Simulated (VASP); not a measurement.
Level of theory: LDA (Ceperley-Alder, Perdew-Zunger), VASP's LDA PAW potentials (set 64) (plane waves; VASP).

A VASP calculation is set up with these files.

KPOINTS:
```
Automatic
0
Gamma
  5 7 7
```

POSCAR:
```
HgTe
1
    6.4957849368     0.0000000000     0.0000000000
    0.0000000000     4.5649998338     0.0000000000
    0.0000000000     0.0000000000     4.5467398345
Hg Te
2 2
Direct
  0.0000000000   0.0000000000   0.0000000000
  0.5000000000   0.5000000000   0.5000000000
  0.2500000000   0.0000000000   0.5000000000
  0.7500000000   0.5000000000   0.0000000000
```

**INCAR**
```
ALGO = Normal
EDIFF = 1E-6
EDIFFG = -0.01
ENCUT = 500
IBRION = 2
ISIF = 3
ISMEAR = 1
LASPH = .TRUE.
LATTICE_CONSTRAINTS = .FALSE. .FALSE. .TRUE.
LCHARG = .FALSE.
LMAXMIX = 6
LREAL = .FALSE.
LWAVE = .FALSE.
NELM = 100
NSW = 30
PREC = Accurate
SIGMA = 0.1
SYSTEM = HgTe
```

POTCAR, in this order: Hg Te (LDA.64 set). Program: vasp_std.

What VASP printed:

**OSZICAR**
```
       N       E                     dE             d eps       ncg     rms          rms(c)
DAV:   1     0.235047585949E+03    0.23505E+03   -0.15621E+04  2112   0.137E+03
DAV:   2     0.287779007586E+01   -0.23217E+03   -0.22599E+03  2292   0.316E+02
DAV:   3    -0.103331940158E+02   -0.13211E+02   -0.13099E+02  2520   0.743E+01
DAV:   4    -0.105285575655E+02   -0.19536E+00   -0.19525E+00  2618   0.832E+00
DAV:   5    -0.105306489539E+02   -0.20914E-02   -0.20913E-02  2592   0.880E-01    0.112E+01
DAV:   6    -0.101004289765E+02    0.43022E+00   -0.11564E+00  2274   0.127E+01    0.853E+00
DAV:   7    -0.100809640788E+02    0.19465E-01   -0.38500E-01  2190   0.378E+00    0.273E+00
DAV:   8    -0.100730053601E+02    0.79587E-02   -0.53447E-02  2274   0.250E+00    0.915E-01
DAV:   9    -0.100729045283E+02    0.10083E-03   -0.44215E-03  2400   0.686E-01    0.289E-01
DAV:  10    -0.100727573612E+02    0.14717E-03   -0.55561E-04  2390   0.233E-01    0.512E-02
DAV:  11    -0.100727594359E+02   -0.20746E-05   -0.22901E-04  2214   0.132E-01    0.522E-02
DAV:  12    -0.100727566644E+02    0.27714E-05   -0.13340E-05  2392   0.331E-02    0.446E-02
DAV:  13    -0.100727538212E+02    0.28432E-05   -0.10381E-05  2250   0.231E-02    0.189E-02
DAV:  14    -0.100727537920E+02    0.29231E-07   -0.19694E-06  1134   0.122E-02
   1 F= -.10072754E+02 E0= -.10072695E+02  d E =-.100728E+02
       N       E                     dE             d eps       ncg     rms          rms(c)
DAV:   1    -0.100730765775E+02   -0.32276E-03   -0.25930E-02  2166   0.108E+00    0.105E-01
DAV:   2    -0.100728993301E+02    0.17725E-03   -0.53842E-04  2460   0.252E-01    0.351E-02
DAV:   3    -0.100728707479E+02    0.28582E-04   -0.72576E-05  2250   0.631E-02    0.320E-02
DAV:   4    -0.100728642740E+02    0.64739E-05   -0.11918E-05  2424   0.257E-02    0.591E-03
DAV:   5    -0.100728634964E+02    0.77755E-06   -0.34636E-06  2034   0.189E-02
   2 F= -.10072863E+02 E0= -.10072806E+02  d E =-.109704E-03
       N       E                     dE             d eps       ncg     rms          rms(c)
DAV:   1    -0.100740125369E+02   -0.11483E-02   -0.12351E-01  2154   0.236E+00    0.219E-01
DAV:   2    -0.100731719304E+02    0.84061E-03   -0.25607E-03  2460   0.550E-01    0.815E-02
DAV:   3    -0.100730376297E+02    0.13430E-03   -0.33911E-04  2250   0.136E-01    0.718E-02
DAV:   4    -0.100730058928E+02    0.31737E-04   -0.56047E-05  2430   0.562E-02    0.134E-02
DAV:   5    -0.100730016859E+02    0.42069E-05   -0.17947E-05  2376   0.425E-02    0.115E-02
DAV:   6    -0.100730017520E+02   -0.66038E-07   -0.14833E-06  1202   0.114E-02
   3 F= -.10073002E+02 E0= -.10072945E+02  d E =-.247960E-03
```

### OUTCAR
```
------------------------ aborting loop because EDIFF is reached ----------------------------------------
  FORCE on cell =-STRESS in cart. coord.  units (eV):
  Direction    XX          YY          ZZ          XY          YZ          ZX
  --------------------------------------------------------------------------------------
  Total       -0.2693636     -0.2380875      0.0293439      0.0000000      0.0000000      0.0000000
  in kB       -3.2077100     -2.8352590      0.3494415      0.0000000      0.0000000      0.0000000
  external PRESSURE =      -1.8978425 kB  Pullay stress =       0.0000000 kB
  volume of cell :      134.54
      direct lattice vectors                 reciprocal lattice vectors
     6.495784937  0.000000000  0.000000000     0.153945983  0.000000000  0.000000000
     0.000000000  4.564999834  0.000000000     0.000000000  0.219058058  0.000000000
     0.000000000  0.000000000  4.537137562     0.000000000  0.000000000  0.220403280
 POSITION                                       TOTAL-FORCE (eV/Angst)
 -----------------------------------------------------------------------------------
      6.49237      0.00000      0.00000        -0.008044     -0.000000      0.000000
      3.24448      2.28250      2.26857        -0.008044      0.000000      0.000000
      1.62736      0.00000      2.26857         0.008044     -0.000000      0.000000
      4.87525      2.28250      0.00000         0.008044     -0.000000      0.000000
 -----------------------------------------------------------------------------------
    total drift:                               -0.000021      0.000000     -0.000000
  FREE ENERGIE OF THE ION-ELECTRON SYSTEM (eV)
  ---------------------------------------------------
  free  energy   TOTEN  =       -10.0730017520 eV

  energy  without entropy=      -10.0728328247  energy(sigma->0) =      -10.07294544

 reached required accuracy - stopping structural energy minimisation
```
(Selected blocks of OUTCAR.)

**CONTCAR**
```
HgTe
   1.00000000000000
     6.4957849367999998    0.0000000000000000    0.0000000000000000
     0.0000000000000000    4.5649998338000000    0.0000000000000000
     0.0000000000000000    0.0000000000000000    4.5371375615562766
  Hg              Te
     2     2
Direct
     0.9994749935956766    0.0000000000000000    0.0000000000000000
     0.4994749935956766    0.5000000000000000    0.5000000000000000
     0.2505250064043234    0.0000000000000000    0.5000000000000000
     0.7505250064043234    0.5000000000000000    0.0000000000000000
```

The compound is HgTe in the zinc blende structure. This bulk cell stands for a film held at an in-plane strain of +1 % (first axis) and +0 % (second axis), with the third axis free. The strains are counted from a parent cell that is itself slightly off cubic: its first axis is a little shorter than √2 times the other two. They are therefore not exact strains of cubic zinc blende. A k-mesh that breaks cubic symmetry, like this one, can cause such a distortion. Symmetry was kept, so distortions that lower it aren't found.
